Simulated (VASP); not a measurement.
These are SCAN meta-GGA, VASP's PBE PAW potentials (set 64) (plane waves; VASP 6.6.1) values and carry that method's errors.

VASP ran on this input.

**KPOINTS_OPT**
```
k-points along high-symmetry lines
10
Line-mode
Reciprocal
  0.000000   0.000000   0.000000 ! GAMMA
  0.500000   0.000000   0.500000 ! X

  0.500000   0.000000   0.500000 ! X
  0.625000   0.250000   0.625000 ! U

  0.375000   0.375000   0.750000 ! K
  0.000000   0.000000   0.000000 ! GAMMA

  0.000000   0.000000   0.000000 ! GAMMA
  0.500000   0.500000   0.500000 ! L

  0.500000   0.500000   0.500000 ! L
  0.500000   0.250000   0.750000 ! W

  0.500000   0.250000   0.750000 ! W
  0.500000   0.000000   0.500000 ! X
```

**INCAR**
```
SYSTEM = SnS
PREC = Accurate; ENCUT = 400; LREAL = .FALSE.
LASPH = .TRUE.
EDIFF = 1E-7; NELM = 100; ALGO = Normal
LMAXMIX = 4; LMIXTAU = .TRUE.
ISMEAR = -5
METAGGA = SCAN
ISIF = 2
LWAVE = .FALSE.; LCHARG = .FALSE.; LORBIT = 11
NEDOS = 601
```

File POSCAR:
```
SnS
1
   -0.0000000000     2.9033354424     2.9033354424
    2.9033354424    -0.0000000000     2.9033354424
    2.9033354424     2.9033354424     0.0000000000
S Sn
1 1
Direct
  1.0000000000   0.0000000000   0.0000000000
  0.5000000000   0.5000000000   0.5000000000
```

### KPOINTS
```
Automatic mesh
0
gamma
  9 9 9
0 0 0
```

POTCAR, in this order: S Sn_d (PBE.64 set). Program: vasp_std.

The resulting files:

File OUTCAR:
```
 ion  position               nearest neighbor table
   1  0.000  0.000  0.000-   2 2.90   2 2.90   2 2.90   2 2.90   2 2.90   2 2.90
   2  0.500  0.500  0.500-   1 2.90   1 2.90   1 2.90   1 2.90   1 2.90   1 2.90
  LATTYP: Found a face centered cubic cell.
 ALAT       =     5.8066708848
 Subroutine PRICEL returns:
 Original cell was already a primitive cell.
 Subroutine GETGRP returns: Found 48 space group operations
The static configuration has the point symmetry O_h .
The dynamic configuration has the point symmetry O_h .
 Subroutine INISYM returns: Found 48 space group operations
 Subroutine IBZKPT returns following result:
 Found     35 irreducible k-points:

 Following reciprocal coordinates:
            Coordinates               Weight
  0.000000  0.000000  0.000000      1.000000
  0.111111  0.000000  0.000000      8.000000
  0.222222  0.000000  0.000000      8.000000
  0.333333  0.000000  0.000000      8.000000
  0.444444  0.000000  0.000000      8.000000
  0.111111  0.111111  0.000000      6.000000
  0.222222  0.111111  0.000000     24.000000
  0.333333  0.111111  0.000000     24.000000
  0.444444  0.111111  0.000000     24.000000
...
```

File OSZICAR:
```
       N       E                     dE             d eps       ncg     rms          rms(c)
DAV:   1     0.764264870558E+02    0.76426E+02   -0.92616E+03  1004   0.162E+03
DAV:   2    -0.395302382139E+02   -0.11596E+03   -0.11424E+03  1100   0.359E+02
DAV:   3    -0.496016272319E+02   -0.10071E+02   -0.99799E+01  1256   0.957E+01
DAV:   4    -0.498358693155E+02   -0.23424E+00   -0.23416E+00  1100   0.169E+01
DAV:   5    -0.498425886294E+02   -0.67193E-02   -0.67192E-02  1298   0.279E+00    0.580E+00
DAV:   6    -0.457562477951E+02    0.40863E+01   -0.18232E+00  1226   0.203E+01    0.428E+00
DAV:   7    -0.461494992346E+02   -0.39325E+00   -0.55549E-01  1004   0.786E+00    0.238E+00
DAV:   8    -0.462521404244E+02   -0.10264E+00   -0.31107E-01  1004   0.499E+00    0.526E-01
DAV:   9    -0.461692100512E+02    0.82930E-01   -0.10315E-01   998   0.371E+00    0.269E-01
DAV:  10    -0.462006164467E+02   -0.31406E-01   -0.43561E-02  1028   0.214E+00    0.133E-01
DAV:  11    -0.462076621833E+02   -0.70457E-02   -0.92533E-03  1010   0.106E+00    0.878E-02
DAV:  12    -0.461887205545E+02    0.18942E-01   -0.51712E-02   992   0.249E+00    0.143E-01
DAV:  13    -0.462038644655E+02   -0.15144E-01   -0.11206E-02   980   0.103E+00    0.644E-02
DAV:  14    -0.462080964510E+02   -0.42320E-02   -0.13116E-02   980   0.135E+00    0.421E-02
DAV:  15    -0.462084545873E+02   -0.35814E-03   -0.98877E-04  1028   0.343E-01    0.148E-02
DAV:  16    -0.462084041895E+02    0.50398E-04   -0.11107E-04  1064   0.125E-01    0.127E-02
DAV:  17    -0.462084156584E+02   -0.11469E-04   -0.38649E-05  1022   0.737E-02    0.791E-03
DAV:  18    -0.462083943681E+02    0.21290E-04   -0.10008E-05  1070   0.385E-02    0.406E-03
DAV:  19    -0.462083884121E+02    0.59561E-05   -0.25686E-06  1040   0.167E-02    0.288E-03
DAV:  20    -0.462083859121E+02    0.25000E-05   -0.35400E-07  1166   0.570E-03    0.324E-03
DAV:  21    -0.462083827582E+02    0.31539E-05   -0.16343E-07   840   0.516E-03    0.192E-03
DAV:  22    -0.462083797449E+02    0.30133E-05   -0.11576E-07   562   0.404E-03    0.893E-04
DAV:  23    -0.462083787139E+02    0.10310E-05   -0.13823E-07   740   0.335E-03    0.101E-03
DAV:  24    -0.462083807190E+02   -0.20051E-05   -0.87200E-08   538   0.326E-03    0.752E-04
DAV:  25    -0.462083818626E+02   -0.11436E-05   -0.18469E-08   514   0.157E-03    0.436E-04
DAV:  26    -0.462083838574E+02   -0.19948E-05   -0.24271E-08   508   0.185E-03    0.181E-04
DAV:  27    -0.462083833194E+02    0.53802E-06   -0.55962E-09   508   0.789E-04    0.548E-05
DAV:  28    -0.462083831929E+02    0.12648E-06   -0.16231E-09   508   0.481E-04    0.362E-05
DAV:  29    -0.462083830646E+02    0.12826E-06   -0.37142E-10   508   0.255E-04    0.336E-05
DAV:  30    -0.462083830937E+02   -0.29034E-07   -0.13477E-10   508   0.159E-04
   1 F= -.46208383E+02 E0= -.46208383E+02  d E =0.000000E+00
       N       E                     dE             ncg
       N       E                     dE             ncg
```

**OUTCAR**
```
------------------------ aborting loop because EDIFF is reached ----------------------------------------
  FORCE on cell =-STRESS in cart. coord.  units (eV):
  Direction    XX          YY          ZZ          XY          YZ          ZX
  --------------------------------------------------------------------------------------
  Total        0.0197363      0.0197363      0.0197363      0.0000000     -0.0000000     -0.0000000
  in kB        0.6460327      0.6460327      0.6460327      0.0000000     -0.0000000     -0.0000000
  external PRESSURE =       0.6460327 kB  Pullay stress =       0.0000000 kB
  volume of cell :       48.95
      direct lattice vectors                 reciprocal lattice vectors
     0.000000000  2.903335442  2.903335442    -0.172215719  0.172215719  0.172215719
     2.903335442  0.000000000  2.903335442     0.172215719 -0.172215719  0.172215719
     2.903335442  2.903335442  0.000000000     0.172215719  0.172215719 -0.172215719
 POSITION                                       TOTAL-FORCE (eV/Angst)
 -----------------------------------------------------------------------------------
      0.00000      0.00000      0.00000        -0.000000      0.000000      0.000000
      2.90334      2.90334      2.90334         0.000000     -0.000000     -0.000000
 -----------------------------------------------------------------------------------
    total drift:                                0.000000      0.000000      0.000000
  FREE ENERGIE OF THE ION-ELECTRON SYSTEM (eV)
  ---------------------------------------------------
  free  energy   TOTEN  =       -46.2083830937 eV

  energy  without entropy=      -46.2083830937  energy(sigma->0) =      -46.20838309

 total charge

# of ion       s       p       d       tot
------------------------------------------
    1        1.352   2.328   0.000   3.680
    2        1.374   0.633   9.995  12.001
--------------------------------------------------
tot          2.726   2.961   9.995  15.682
```
(Selected blocks of OUTCAR.)

The structure comes from a measured SnS entry (Fm-3m) of the Crystallography Open Database, whose conditions weren't checked. It was relaxed first.
